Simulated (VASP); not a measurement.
Set up this calculation in VASP 6.6.1, as the native input.

* Task: relaxation of cell and atoms
* Functional: PBEsol
* Potentials or basis: VASP PAW PBE potentials, release 64 (Cu, S)
* Cutoff: 600 eV
* k mesh: 14 × 14 × 14
* Occupations: fermi-dirac, width 0.05 eV
* Spin: no spin polarisation
* Dipole correction: no
* Further INCAR settings: ALGO = Normal; EDIFF = 1e-06; IBRION = 2; EDIFFG = -0.005; NSW = 60; ISIF = 3

The structure of CuS (zincblende type) lies in POSCAR:

```
CuS
1.0
    0.0000000000      2.5981625294      2.5981625294
    2.5981625294      0.0000000000      2.5981625294
    2.5981625294      2.5981625294      0.0000000000
Cu S
1 1
Direct
    0.0000000000      0.0000000000      0.0000000000
    0.2500000000      0.2500000000      0.2500000000
```

One way to write it, as run:

INCAR

```
PREC     = Accurate       # precision mode
ENCUT    = 600            # plane-wave cutoff, eV
EDIFF    = 1E-6           # SCF threshold, eV
ISMEAR   = -1             # smearing method
SIGMA    = 0.05           # smearing width, eV
LREAL    = F              # projectors in reciprocal space
LASPH    = T              # aspherical terms in the spheres
NELM     = 80             # most SCF steps
ALGO     = Normal         # electronic algorithm
ISIF     = 3              # what is computed and relaxed
LWAVE    = F              # write WAVECAR
LCHARG   = F              # write CHGCAR
GGA      = PS             # functional
IBRION   = 2              # ionic algorithm
NSW      = 60             # ionic steps
EDIFFG   = -0.005         # ionic threshold
```

KPOINTS

```
regular mesh
0
Gamma
  14 14 14
```

Potentials or basis: VASP PAW PBE potentials, release 64 (Cu, S).

Launch:

```sh
$ cat potpaw_PBE.64/Cu/POTCAR potpaw_PBE.64/S/POTCAR > POTCAR
$ mpirun -np 1 vasp_std > vasp.out
```

It gave:

| Property | Result |
| --- | --- |
| Relaxed volume | 16.89 Å³/atom |
| Relaxed cell | a = 3.628 Å, b = 3.628 Å, c = 3.628 Å, α = 60.00°, β = 60.00°, γ = 60.00° |
| Space group after relaxing (to 0.1 Å) | F-43m (No. 216) |
| Energy gained by relaxing | 7.1 meV/atom |
| Ionic steps | 6 |
| Pressure after relaxing | 0.0 GPa |
| Band gap on the k mesh | zero (an odd number of electrons rules out a gap without spin polarisation) |

Caveat: the PAW data sets were made with another functional, which shifts forces and pressure a little.

Run time: 3.7 min on 1 thread of Intel(R) Xeon(R) Platinum 8488C (Sapphire Rapids), with other jobs on the host, peak memory 0.21 GiB.
